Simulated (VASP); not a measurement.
Given:

```
Cs
1.0
    0.00000     3.79854     3.79854
    3.79854     0.00000     3.79854
    3.79854     3.79854     0.00000
Cs
1
Cartesian
  0.00000   0.00000   0.00000
```

The numbers are results of PBEsol GGA, VASP's PBE PAW potentials (set 64) (plane waves; VASP), not measurements. Settings: 400 eV cut-off, 9×9×9 Γ-centred mesh, tetrahedra with Blöchl corrections, potentials Cs_sv.

Unless said otherwise, spin-orbit coupling is left out, though it shifts the bands of the heavy elements here.

Problem. Tabulate the total density of states (states/eV per cell) against energy (eV; zero at the valence-band maximum or, without a gap, the Fermi level).

Solution. 
| E (eV) | DOS (states/eV) |
|---|---|
| -9.96 | 0.00 |
| -9.67 | 0.00 |
| -9.27 | 0.00 |
| -8.97 | 0.00 |
| -8.57 | 0.00 |
| -8.27 | 0.00 |
| -7.87 | 0.00 |
| -7.57 | 0.00 |
| -7.17 | 0.00 |
| -6.88 | 0.00 |
| -6.48 | 0.00 |
| -6.18 | 0.00 |
| -5.78 | 0.00 |
| -5.48 | 0.00 |
| -5.18 | 0.00 |
| -4.78 | 0.00 |
| -4.49 | 0.00 |
| -4.09 | 0.00 |
| -3.79 | 0.00 |
| -3.39 | 0.00 |
| -3.09 | 0.00 |
| -2.69 | 0.00 |
| -2.39 | 0.00 |
| -1.99 | 0.00 |
| -1.70 | 0.03 |
| -1.30 | 0.32 |
| -1.00 | 0.47 |
| -0.70 | 0.62 |
| -0.30 | 0.91 |
| 0.00 | 1.35 |
| 0.40 | 1.51 |
| 0.70 | 0.62 |
| 1.09 | 3.82 |
| 1.39 | 4.12 |
The table stops here because the run held only eight bands, four of them the 5s and 5p semicore bands, which is too few for the empty states higher up.

Within 2 eV below the Fermi level the largest weight inside VASP's projection spheres is Cs s, then Cs p.

The structure was generated: Cs was put into the fcc type (Fm-3m), which need not be its known phase. It was relaxed first.
